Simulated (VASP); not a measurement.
Runs of VASP 6.6.1 on Mg4Sn. Symmetry: Im-3m, No. 229, cubic system. Conventional cell: a = 6.696 Å, b = 6.696 Å, c = 6.696 Å, α = 90.00°, β = 90.00°, γ = 90.00°. Mg (site symmetry -3m) is surrounded by 2 Sn at 2.90 Å. Sn (site symmetry m-3m) is surrounded by 8 Mg at 2.90 Å. The cell was built by a generator and needn't be a form met in nature.

| task | cell | k mesh | cutoff (eV) | mesh quality | gap on the mesh (eV) | pressure (GPa) | relaxed volume (Å³/atom) |
| --- | --- | --- | --- | --- | --- | --- | --- |
| single point | species swapped into the Hg4Pt type (Im-3m, No. 229) | 8 × 8 × 8 | 520 | not flagged | none | -0.1 | - |
| relaxation of cell and atoms | relaxed from: species swapped into the Hg4Pt type (Im-3m, No. 229) | 4 × 4 × 4 | 600 | coarse | none | 0.0 | (a) |
| single point | species swapped into the Hg4Pt type (Im-3m, No. 229) | 4 × 4 × 4 | 520 | coarse | none | 29.3 | - |
| single point | as given | 8 × 8 × 8 | 520 | not flagged | none | -0.1 | - |
| relaxation of cell and atoms | relaxed from: species swapped into the Hg4Pt type (Im-3m, No. 229) | 8 × 8 × 8 | 600 | not flagged | none | 0.0 | 30.01 |

Alike in all rows: level PBE; potentials or basis VASP PAW PBE potentials, release 64 (Mg, Sn_d); no spin polarisation; smearing gaussian 0.1 eV.

Task: Estimate the missing entries.

Result: (a) 29.41.

Caveats: some runs use coarse meshes; the volume moved by over 15 % at a fixed basis, so the end points are rough (some runs); the pressure on the cell as given is tens of GPa (some runs).

A k mesh can miss the band edges, and the runs leave out spin-orbit coupling on Sn.

A gap of «none» marks a metal or a gap under the smearing width.

Wall times with 5 atoms in the input: PBE single point (3 runs), 22 s to 1.7 min each; PBE cell relaxation (2 runs), 97 s to 3.2 min each. They ran on one MPI rank of Intel Xeon Platinum 8259CL (Skylake/Cascade Lake). Launch command: `mpirun -np 1 vasp_std > vasp.out`. The times give a sense of scale, and aren't a controlled comparison. The hosts were shared with other jobs, which can slow a run.
